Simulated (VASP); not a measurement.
# GeHOF: constrained RPA: how the levels kept from screening move one pair's Coulomb integrals

GeHOF, molecule in box, 4 atoms in the cell. PBE, constrained RPA for the effective Coulomb interaction; PAW potentials O_GW, Ge_d_GW, F_GW, H_GW (PBE set).

Room added around the molecule (Å): 8; Target states: HOMO and LUMO; Empty bands asked for: 285; Cutoff of the response function (eV): 80.

## Input

INCAR.step1:
```
ENCUT    = 490            # plane-wave cutoff, eV
PREC     = Accurate       # precision mode
ISMEAR   = -1             # smearing method
SIGMA    = 0.02           # smearing width, eV
LASPH    = T              # aspherical terms in the spheres
EDIFF    = 1E-7           # SCF threshold, eV
GGA      = PE             # functional
ALGO     = Normal         # electronic algorithm
NELM     = 150            # most SCF steps
LWAVE    = T              # write WAVECAR
LCHARG   = F              # write CHGCAR
```

INCAR.step2, as INCAR.step1 but for:
```
- NELM = 150
+ NELM = 40
+ NELMIN = 12
+ NBANDS = 299
+ LOPTICS = T
```

INCAR.step3:
```
ENCUT    = 490            # plane-wave cutoff, eV
PREC     = Accurate       # precision mode
ISMEAR   = -1             # smearing method
SIGMA    = 0.02           # smearing width, eV
LASPH    = T              # aspherical terms in the spheres
GGA      = PE             # functional
ALGO     = CRPA           # electronic algorithm
NBANDS   = 300            # bands
ENCUTGW  = 80             # cutoff of the response function
PRECFOCK = Fast         
LOCALIZED_BASIS= BLOCH        
LWAVE    = F              # write WAVECAR
LCHARG   = F              # write CHGCAR
NTARGET_STATES= 14 15         
```

INCAR.step4, as INCAR.step3 but for:
```
+ NCRPA_BANDS = 14 15
```

INCAR.step5 to INCAR.step6 change the same tag again: NCRPA_BANDS = 13 14 15 16, 12 13 14 15 16 17.

KPOINTS:
```
k-points
0
Gamma
  1 1 1
```

POSCAR:
```
GeHOF
1.0
   10.1600000000      0.0000000000      0.0000000000
    0.0000000000      9.6100000000      0.0000000000
    0.0000000000      0.0000000000      9.7200000000
O Ge F H
1 1 1 1
Direct
    0.3938681100      0.5512383000      0.4652623400
    0.4361712600      0.4230177000      0.5884002100
    0.6061318900      0.4161706600      0.5505401200
    0.4674803100      0.5838293400      0.4115997900
```

Commands (each step's output is kept before the next begins):
```
cat potpaw_PBE.64/O_GW/POTCAR potpaw_PBE.64/Ge_d_GW/POTCAR potpaw_PBE.64/F_GW/POTCAR potpaw_PBE.64/H_GW/POTCAR > POTCAR
cp INCAR.step1 INCAR
mpirun -np 4 vasp_std > vasp.out
cp INCAR.step2 INCAR
mpirun -np 4 vasp_std > vasp.out
cp INCAR.step3 INCAR
mpirun -np 4 vasp_std > vasp.out
rm WFULL*.tmp
cp INCAR.step4 INCAR
mpirun -np 4 vasp_std > vasp.out
rm WFULL*.tmp
cp INCAR.step5 INCAR
mpirun -np 4 vasp_std > vasp.out
rm WFULL*.tmp
cp INCAR.step6 INCAR
mpirun -np 4 vasp_std > vasp.out
```

## Result

- Smallest screened Coulomb mean in the table (eV): 7.59
- Largest (eV): 7.76

The same integrals with different levels kept from screening:

| Transitions left out of the screening | Number of target states | Screened Coulomb mean (eV) | Screened exchange between states (eV) | Bare exchange between states (eV) |
|---|---|---|---|---|
| nothing | 2 | 7.59 | 0.40 | 0.92 |
| HOMO and LUMO (bands 14 to 15) | 2 | 7.60 | 0.56 | 0.92 |
| HOMO-1 to LUMO+1 (bands 13 to 16) | 2 | 7.70 | 0.56 | 0.92 |
| HOMO-2 to LUMO+2 (bands 12 to 17) | 2 | 7.76 | 0.61 | 0.92 |

Target levels:

| Band | Energy (eV) | Occupation |
|---|---|---|
| 14 | -6.95 | 1.00 |
| 15 | -2.57 | 0.00 |

VASP 6.6.1 took 130 s on 4 cores (Intel Xeon Platinum 8259CL @ 2.50GHz (Skylake/Cascade Lake)), a shared host.
